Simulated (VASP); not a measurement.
Calculation: LDA (Ceperley-Alder, Perdew-Zunger), VASP's LDA PAW potentials (set 64) (plane waves; VASP 6.6.1).

The input files of a VASP run:

**INCAR**
```
ALGO = Normal
EDIFF = 1E-6
EDIFFG = -0.02
ENCUT = 520
IBRION = 2
ISIF = 3
ISMEAR = 1
LASPH = .TRUE.
LCHARG = .FALSE.
LMAXMIX = 6
LREAL = .FALSE.
LWAVE = .FALSE.
NELM = 100
NSW = 60
PREC = Accurate
SIGMA = 0.1
SYSTEM = PtTe2
```

### KPOINTS
```
Automatic mesh
0
Gamma
8 8 6
0 0 0
```

File POSCAR:
```
PtTe2
1
    2.0080201268    -3.4779925091     0.0000000000
    2.0080201268     3.4779925091    -0.0000000000
    0.0000000000     0.0000000000     5.1407949011
Te Pt
2 1
Direct
  0.3333330000   0.6666670000   0.2615108820
  0.6666670000   0.3333330000   0.7384891180
  0.0000000000   0.0000000000   0.0000000000
```

POTCAR, in this order: Te Pt (LDA.64 set). Program: vasp_std.

Output of the run:

**OSZICAR**
```
       N       E                     dE             d eps       ncg     rms          rms(c)
DAV:   1     0.108180533657E+03    0.10818E+03   -0.93883E+03  1516   0.125E+03
DAV:   2    -0.123658674707E+02   -0.12055E+03   -0.11784E+03  1950   0.220E+02
DAV:   3    -0.167940145557E+02   -0.44281E+01   -0.43677E+01  1857   0.452E+01
DAV:   4    -0.168512469832E+02   -0.57232E-01   -0.57222E-01  1965   0.550E+00
DAV:   5    -0.168521846685E+02   -0.93769E-03   -0.93767E-03  1928   0.597E-01    0.139E+01
DAV:   6    -0.165373555471E+02    0.31483E+00   -0.24097E+00  1556   0.142E+01    0.888E+00
DAV:   7    -0.164263562352E+02    0.11100E+00   -0.61363E-01  1535   0.806E+00    0.381E+00
DAV:   8    -0.163927234515E+02    0.33633E-01   -0.80003E-02  1626   0.250E+00    0.957E-01
DAV:   9    -0.163908126149E+02    0.19108E-02   -0.90232E-03  1675   0.833E-01    0.481E-01
DAV:  10    -0.163907587673E+02    0.53848E-04   -0.13319E-03  1717   0.277E-01    0.102E-01
DAV:  11    -0.163907149846E+02    0.43783E-04   -0.24242E-04  1640   0.137E-01    0.333E-02
DAV:  12    -0.163907166581E+02   -0.16736E-05   -0.14940E-05  1717   0.280E-02    0.332E-02
DAV:  13    -0.163907155194E+02    0.11387E-05   -0.18896E-06  1129   0.100E-02    0.794E-03
DAV:  14    -0.163907149487E+02    0.57070E-06   -0.23992E-06   978   0.139E-02
   1 F= -.16390715E+02 E0= -.16391036E+02  d E =-.163907E+02
       N       E                     dE             d eps       ncg     rms          rms(c)
DAV:   1    -0.163968185583E+02   -0.61030E-02   -0.16853E-01  1528   0.311E+00    0.449E-01
DAV:   2    -0.163933824757E+02    0.34361E-02   -0.23402E-02  1535   0.151E+00    0.278E-01
DAV:   3    -0.163926093972E+02    0.77308E-03   -0.20285E-03  1647   0.470E-01    0.829E-02
DAV:   4    -0.163924226400E+02    0.18676E-03   -0.90734E-04  1696   0.179E-01    0.724E-02
DAV:   5    -0.163924133794E+02    0.92606E-05   -0.51484E-05  1766   0.629E-02    0.790E-02
DAV:   6    -0.163924138196E+02   -0.44022E-06   -0.33319E-06  1611   0.152E-02
   2 F= -.16392414E+02 E0= -.16392710E+02  d E =-.169887E-02
       N       E                     dE             d eps       ncg     rms          rms(c)
DAV:   1    -0.164197585818E+02   -0.27345E-01   -0.99805E-01  1521   0.758E+00    0.109E+00
DAV:   2    -0.163994876733E+02    0.20271E-01   -0.14411E-01  1542   0.371E+00    0.691E-01
DAV:   3    -0.163946304063E+02    0.48573E-02   -0.12864E-02  1626   0.119E+00    0.202E-01
DAV:   4    -0.163935352874E+02    0.10951E-02   -0.55024E-03  1703   0.442E-01    0.179E-01
DAV:   5    -0.163934751111E+02    0.60176E-04   -0.31367E-04  1759   0.156E-01    0.196E-01
DAV:   6    -0.163934782386E+02   -0.31275E-05   -0.19459E-05  1689   0.366E-02    0.108E-01
DAV:   7    -0.163934615322E+02    0.16706E-04   -0.52668E-05  1535   0.618E-02    0.134E-02
DAV:   8    -0.163934617720E+02   -0.23984E-06   -0.42727E-06  1626   0.149E-02
   3 F= -.16393462E+02 E0= -.16393586E+02  d E =-.274682E-02
       N       E                     dE             d eps       ncg     rms          rms(c)
DAV:   1    -0.163950955762E+02   -0.16340E-02   -0.56537E-02  1514   0.181E+00    0.258E-01
DAV:   2    -0.163939440183E+02    0.11516E-02   -0.78309E-03  1535   0.877E-01    0.165E-01
DAV:   3    -0.163936855608E+02    0.25846E-03   -0.69295E-04  1640   0.272E-01    0.485E-02
DAV:   4    -0.163936216886E+02    0.63872E-04   -0.29049E-04  1682   0.101E-01    0.419E-02
DAV:   5    -0.163936189252E+02    0.27633E-05   -0.17114E-05  1773   0.357E-02    0.455E-02
DAV:   6    -0.163936190544E+02   -0.12917E-06   -0.10848E-06   855   0.915E-03
   4 F= -.16393619E+02 E0= -.16393796E+02  d E =-.290411E-02
       N       E                     dE             d eps       ncg     rms          rms(c)
DAV:   1    -0.163954343349E+02   -0.18154E-02   -0.12466E-01  1605   0.255E+00    0.381E-01
DAV:   2    -0.163942416119E+02    0.11927E-02   -0.98752E-03  1689   0.903E-01    0.171E-01
DAV:   3    -0.163938395390E+02    0.40207E-03   -0.12055E-03  1668   0.339E-01    0.124E-01
DAV:   4    -0.163937448123E+02    0.94727E-04   -0.22164E-04  1731   0.105E-01    0.457E-02
DAV:   5    -0.163937227497E+02    0.22063E-04   -0.53272E-05  1731   0.530E-02    0.256E-02
DAV:   6    -0.163937223765E+02    0.37317E-06   -0.73232E-06  1542   0.219E-02
   5 F= -.16393722E+02 E0= -.16393821E+02  d E =-.103322E-03
       N       E                     dE             d eps       ncg     rms          rms(c)
DAV:   1    -0.163943494915E+02   -0.62674E-03   -0.27376E-02  1598   0.120E+00    0.175E-01
DAV:   2    -0.163940876343E+02    0.26186E-03   -0.21251E-03  1703   0.418E-01    0.787E-02
DAV:   3    -0.163940006617E+02    0.86973E-04   -0.25440E-04  1654   0.156E-01    0.598E-02
DAV:   4    -0.163939799837E+02    0.20678E-04   -0.47768E-05  1724   0.484E-02    0.213E-02
DAV:   5    -0.163939750451E+02    0.49386E-05   -0.11499E-05  1731   0.247E-02    0.113E-02
DAV:   6    -0.163939749450E+02    0.10007E-06   -0.14677E-06   778   0.101E-02
   6 F= -.16393975E+02 E0= -.16394111E+02  d E =-.355891E-03
       N       E                     dE             d eps       ncg     rms          rms(c)
DAV:   1    -0.163940908596E+02   -0.11581E-03   -0.23567E-03  1528   0.357E-01    0.337E-02
DAV:   2    -0.163940634809E+02    0.27379E-04   -0.11042E-04  1801   0.874E-02    0.155E-02
DAV:   3    -0.163940570250E+02    0.64558E-05   -0.16861E-05  1740   0.339E-02    0.108E-02
DAV:   4    -0.163940555840E+02    0.14411E-05   -0.58283E-06  1598   0.190E-02    0.551E-03
DAV:   5    -0.163940555216E+02    0.62368E-07   -0.26900E-07   757   0.405E-03
   7 F= -.16394056E+02 E0= -.16394177E+02  d E =-.805766E-04
```

**OUTCAR**
```
------------------------ aborting loop because EDIFF is reached ----------------------------------------
  FORCE on cell =-STRESS in cart. coord.  units (eV):
  Direction    XX          YY          ZZ          XY          YZ          ZX
  --------------------------------------------------------------------------------------
  Total       -0.0210497     -0.0210497      0.0288554     -0.0000000      0.0000000      0.0000000
  in kB       -0.4741581     -0.4741580      0.6499871     -0.0000000      0.0000000      0.0000000
  external PRESSURE =      -0.0994430 kB  Pullay stress =       0.0000000 kB
  volume of cell :       71.13
      direct lattice vectors                 reciprocal lattice vectors
     2.013447644 -3.487393242 -0.000000000     0.248330271 -0.143373565 -0.000000000
     2.013447644  3.487393242  0.000000000     0.248330271  0.143373565  0.000000000
    -0.000000000 -0.000000000  5.064801662     0.000000000 -0.000000000  0.197441098
  FREE ENERGIE OF THE ION-ELECTRON SYSTEM (eV)
  ---------------------------------------------------
  free  energy   TOTEN  =       -16.3940555216 eV

  energy  without entropy=      -16.3944201234  energy(sigma->0) =      -16.39417706

 reached required accuracy - stopping structural energy minimisation
```
(Selected blocks of OUTCAR.)

CONTCAR:
```
PtTe2
   1.00000000000000
     2.0134476443362077   -3.4873932422041127   -0.0000000000000000
     2.0134476443362077    3.4873932422041127    0.0000000000000000
    -0.0000000000000000   -0.0000000000000001    5.0648016621715328
  Te              Pt
     2     1
Direct
     0.3333330000000032    0.6666669999999968    0.2640619261382124
     0.6666669999999968    0.3333330000000032    0.7359380738617876
     1.0000000000000000    0.0000000000000000    1.0000000000000000
```

OUTCAR:
```
 val. band max:        8.9870885563   @ k =  -0.1250   0.5000   0.1667

 cond. band min:       9.0450959752   @ k =   0.1250  -0.0000   0.0000


 Fermi energy:         9.0187759008

 k-point     1 :       0.0000    0.0000    0.0000
  band No.  band energies     occupation
      1      -5.2862      2.00000
      2      -1.5694      2.00000
      3       2.1110      2.00000
      4       3.1388      2.00000
      5       3.1388      2.00000
      6       5.1759      2.00000
      7       5.1759      2.00000
      8       6.3155      2.00000
      9       8.4915      2.00000
     10       8.4916      2.00000
     11       9.8528     -0.00000
     12       9.8528     -0.00000
     13      10.6619     -0.00000
     14      11.4692      0.00000
     15      13.2592      0.00000

 k-point     2 :       0.1250   -0.0000    0.0000
  band No.  band energies     occupation
      1      -5.1144      2.00000
      2      -1.6890      2.00000
      3       2.3088      2.00000
      4       3.2321      2.00000
      5       3.3009      2.00000
      6       5.0183      2.00000
      7       5.0976      2.00000
      8       6.0834      2.00000
      9       7.4781      2.00000
     10       7.9454      2.00000
     11       9.0451      0.57117
     12      10.3283     -0.00000
     13      10.9448     -0.00000
     14      12.4936      0.00000
     15      13.7554      0.00000

 k-point     3 :       0.2500   -0.0000    0.0000
  band No.  band energies     occupation
      1      -4.6252      2.00000
      2      -1.9986      2.00000
      3       2.8500      2.00000
      4       3.4775      2.00000
      5       3.6046      2.00000
      6       4.3211      2.00000
      7       4.9590      2.00000
      8       5.5523      2.00000
      9       6.6824      2.00000
     10       7.0367      2.00000
     11       7.8819      2.00000
     12      10.5633     -0.00000
     13      11.0280      0.00000
     14      12.8070      0.00000
     15      14.4173      0.00000
...
```

Unless said otherwise, spin-orbit coupling is left out, though it shifts the bands of the heavy elements here.

The compound is PtTe2 in the 1T layered structure. This run relaxes it. Symmetry was kept, so distortions that lower it aren't found. The start is the result of an earlier pass.
